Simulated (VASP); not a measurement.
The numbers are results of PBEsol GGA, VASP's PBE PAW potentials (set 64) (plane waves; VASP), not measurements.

VASP input:

**INCAR**
```
! general
SYSTEM  = Nb2C
PREC    = Accurate
ENCUT   = 400
LREAL   = F
LASPH   = T

! electronic loop
EDIFF   = 1E-6
NELM    = 100
ALGO    = Normal
LMAXMIX = 4

! smearing
ISMEAR  = -1
SIGMA   = 0.1

! functional
GGA     = PS

! ions
ISIF    = 2

! output
LWAVE   = F
LCHARG  = F
```

**KPOINTS**
```
K-points
0
Gamma
12 12 1
0 0 0
```

**POSCAR**
```
Nb2C
1
    3.0393700000     0.0000000000     0.0000000000
   -1.5196850000     2.6321710000     0.0000000000
    0.0000000000     0.0000000000    16.4711850000
C Nb
1 2
Direct
  0.0000000000   0.0000000000   0.5000000000
  0.3333330000   0.6666670000   0.5750150000
  0.6666670000   0.3333330000   0.4249850000
```

POTCAR, in this order: C Nb_sv (PBE.64 set). Program: vasp_std.

Output

**OSZICAR**
```
       N       E                     dE             d eps       ncg     rms          rms(c)
DAV:   1     0.244931767049E+03    0.24493E+03   -0.15254E+04   922   0.115E+03
DAV:   2    -0.915423984695E+01   -0.25409E+03   -0.24826E+03   926   0.428E+02
DAV:   3    -0.344199668250E+02   -0.25266E+02   -0.24585E+02  1254   0.992E+01
DAV:   4    -0.362554237775E+02   -0.18355E+01   -0.17819E+01  1062   0.247E+01
DAV:   5    -0.363713689968E+02   -0.11595E+00   -0.11482E+00  1233   0.563E+00    0.156E+01
DAV:   6    -0.306902805809E+02    0.56811E+01   -0.41970E+01   961   0.393E+01    0.494E+00
DAV:   7    -0.305402679827E+02    0.15001E+00   -0.22509E+00  1009   0.115E+01    0.260E+00
DAV:   8    -0.305316842742E+02    0.85837E-02   -0.44058E-01  1216   0.459E+00    0.105E+00
DAV:   9    -0.305308381180E+02    0.84616E-03   -0.14644E-01   990   0.234E+00    0.508E-01
DAV:  10    -0.305272098458E+02    0.36283E-02   -0.37168E-02   985   0.132E+00    0.711E-02
DAV:  11    -0.305274822013E+02   -0.27236E-03   -0.17625E-03  1004   0.382E-01    0.798E-02
DAV:  12    -0.305275938691E+02   -0.11167E-03   -0.50432E-04  1062   0.156E-01    0.376E-02
DAV:  13    -0.305274214372E+02    0.17243E-03   -0.20114E-04  1004   0.825E-02    0.178E-02
DAV:  14    -0.305276273223E+02   -0.20589E-03   -0.67343E-05   985   0.382E-02    0.106E-02
DAV:  15    -0.305278527293E+02   -0.22541E-03   -0.33540E-05   700   0.190E-02    0.809E-03
DAV:  16    -0.305279640488E+02   -0.11132E-03   -0.12917E-05   828   0.160E-02    0.331E-03
DAV:  17    -0.305280140364E+02   -0.49988E-04   -0.44405E-06   748   0.121E-02    0.208E-03
DAV:  18    -0.305280229456E+02   -0.89091E-05   -0.47142E-07   609   0.506E-03    0.136E-03
DAV:  19    -0.305280286650E+02   -0.57195E-05   -0.32676E-07   580   0.297E-03    0.579E-04
DAV:  20    -0.305280293053E+02   -0.64029E-06   -0.83807E-08   520   0.265E-03
   1 F= -.30528029E+02 E0= -.30480763E+02  d E =-.945334E-01
```

OUTCAR:
```
------------------------ aborting loop because EDIFF is reached ----------------------------------------
  FORCE on cell =-STRESS in cart. coord.  units (eV):
  Direction    XX          YY          ZZ          XY          YZ          ZX
  --------------------------------------------------------------------------------------
  Total        0.8992294      0.8992290     -2.5192245      0.0000000      0.0000000      0.0000000
  in kB       10.9334838     10.9334785    -30.6305597      0.0000000      0.0000000      0.0000000
  external PRESSURE =      -2.9211991 kB  Pullay stress =       0.0000000 kB
  volume of cell :      131.77
      direct lattice vectors                 reciprocal lattice vectors
     3.039370000  0.000000000  0.000000000     0.329015553  0.189957263  0.000000000
    -1.519685000  2.632171000  0.000000000     0.000000000  0.379914527  0.000000000
     0.000000000  0.000000000 16.471185000     0.000000000  0.000000000  0.060712086
 POSITION                                       TOTAL-FORCE (eV/Angst)
 -----------------------------------------------------------------------------------
      0.00000      0.00000      8.23559         0.000000      0.000000      0.000000
     -0.00000      1.75478      9.47118        -0.000000      0.000000     -0.877842
      1.51969      0.87739      7.00001         0.000000     -0.000000      0.877842
 -----------------------------------------------------------------------------------
    total drift:                                0.000000     -0.000000      0.000000
  FREE ENERGIE OF THE ION-ELECTRON SYSTEM (eV)
  ---------------------------------------------------
  free  energy   TOTEN  =       -30.5280293053 eV

  energy  without entropy=      -30.4334958987  energy(sigma->0) =      -30.48076260
```
(Selected blocks of OUTCAR.)

At this cut-off the stress carries a Pulay error, which pulls relaxed volumes low. The cell holds a wide vacuum, so values per volume refer to the whole cell.

The cell is a sheet with vacuum, built from a generated structure.
